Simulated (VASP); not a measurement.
# GeH₄: constrained molecular dynamics

GeH₄, molecule in box, 5 atoms in the cell. PBE, constrained or biased molecular dynamics; PAW potentials Ge, H (PBE set).

Held coordinates: R 1 4.

## Input

INCAR:
```
SYSTEM = GeH4
PREC = Normal ; EDIFF = 1E-5
LREAL = .FALSE. ; ALGO = Normal
NELMIN = 4 ; ISYM = 0
LWAVE = .FALSE. ; LCHARG = .FALSE.
IBRION = 0 ; ISIF = 2
TEBEG = 350 ; POTIM = 1.0
RANDOM_SEED = 179856 0 0 ; ENCUT = 250
ISMEAR = 0 ; SIGMA = 0.02
MDALGO = 2 ; SMASS = 0
LBLUEOUT = .TRUE. ; NSW = 40
```

KPOINTS:
```
k-points
0
Gamma
  1 1 1
```

ICONST:
```
R 1 4 0
R 1 5 7
A 4 1 5 7
M 1 4 5 7
P 1 4 1 5 7
W 1 4 1.84 9 14 7
cX 1 7
X 4 7
```

POSCAR:
```
GeH4
1.0
    8.5000000000      0.0000000000      0.0000000000
    0.0000000000      8.5000000000      0.0000000000
    0.0000000000      0.0000000000      8.5000000000
Ge H
1 4
Direct
    0.5053470500      0.4588882400      0.5256705900
    0.6404058800      0.3699000000      0.6057411700
    0.3595941200      0.4553470500      0.6320470600
    0.4666058800      0.3801588200      0.3679529400
    0.5547235200      0.6301000000      0.4969529400
```

Commands:
```
cat potpaw_PBE.64/Ge/POTCAR potpaw_PBE.64/H/POTCAR > POTCAR
mpirun -np 1 vasp_gam > vasp.out
```

## Result

- Mean force dA/dxi (eV per unit): -0.39

The thermostat is set to 350 K; after its first fifth the run averages 389 K.

The constraints are off by 4.9e-06 at most, with SHAKETOL = 1e-05.

ICONST:
```
R 1 4 0
R 1 5 7
A 4 1 5 7
M 1 4 5 7
P 1 4 1 5 7
W 1 4 1.84 9 14 7
cX 1 7
X 4 7
```

REPORT:
```
MDALGO =   2
               SCALING =       0
                 CNEXP =     9.000   14.000
           EQUI_REGIME =      0
          SHAKEMAXITER =      1000
              SHAKETOL =   0.100000E-04
          SHAKETOLSOFT =   0.100000E-04
              SHAKESCA =    2.00000000
           RANDOM_SEED =            179856                0                0

   original number of atomic DOF:         12
   number of independent constraints:      1
   number of active DOF:                  11

========================================
         MD step No.       1
========================================

  Atomic velocities initialized by STEP_tb

  >Monit_coord
   mc> R          1.53415
   mc> A          1.91078
   mc> M          0.88564
   mc> P          0.99997
   mc> W          0.87386
   mc> cX         4.29545
   mc> X          0.46661

  SHAKE converged in   11 steps

  >Const_coord
   cc> R    1.53410   1.53410 -0.439035E-05

  >Blue_moon
        lambda        |z|^(-1/2)    GkT           |z|^(-1/2)*(lambda+GkT)
   b_m>  0.459265E+00  0.993184E+00  0.000000E+00  0.456134E+00

  >Energies
                    E_tot             E_pot             E_kin               EPS                ES
[... 57 lines left out ...]
   mc> M          0.87611
   mc> P          0.97507
   mc> W          0.87386
   mc> cX         4.29691
   mc> X          0.47972

  SHAKE converged in   11 steps

  >Const_coord
   cc> R    1.53410   1.53411  0.321212E-05

  >Blue_moon
        lambda        |z|^(-1/2)    GkT           |z|^(-1/2)*(lambda+GkT)
   b_m> -0.336005E+00  0.993184E+00 -0.217452E-13 -0.333715E+00

  >Energies
                    E_tot             E_pot             E_kin               EPS                ES
   e_b>   -0.17078556E+02   -0.17218196E+02    0.17759113E+00    0.10988050E-01   -0.47833746E-01

  >Temperature
               T_sim     T_inst
   tmprt>    350.000    374.699

  >Thermostat:
           s(n+1) sdot(n+1)      s(n)   sdot(n)        Qs
   s_b>  -0.11646   0.02807  -0.14418   0.02737   0.00392

           RANDOM_SEED =            179856               30                0
```

Limits: the run is only 0.04 ps long, so its averages are rough.

VASP 6.6.1 took 38 s on 1 core (Intel Xeon Platinum 8488C (Sapphire Rapids)), a shared host.
